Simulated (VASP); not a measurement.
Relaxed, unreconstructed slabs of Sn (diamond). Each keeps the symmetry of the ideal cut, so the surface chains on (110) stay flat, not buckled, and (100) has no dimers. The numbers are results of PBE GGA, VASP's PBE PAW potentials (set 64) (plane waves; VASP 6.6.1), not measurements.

Slab and bulk use different k-meshes, so the surface energy is good to a few per cent at best.

Task: Order the faces (110) [16 atoms], (100) [12 atoms], (111) [8 atoms] by surface energy, lowest first.

Result: (111) [8 atoms] (0.65 J/m²), (110) [16 atoms] (0.77 J/m²), (100) [12 atoms] (0.88 J/m²)

Task: And what are their work functions?

Result: (110) [16 atoms] 4.39 eV, (100) [12 atoms] 4.55 eV, (111) [8 atoms] 4.32 eV.

The cell is a thin slab with vacuum, built from Sn (diamond, grey tin, stable below 13 °C).
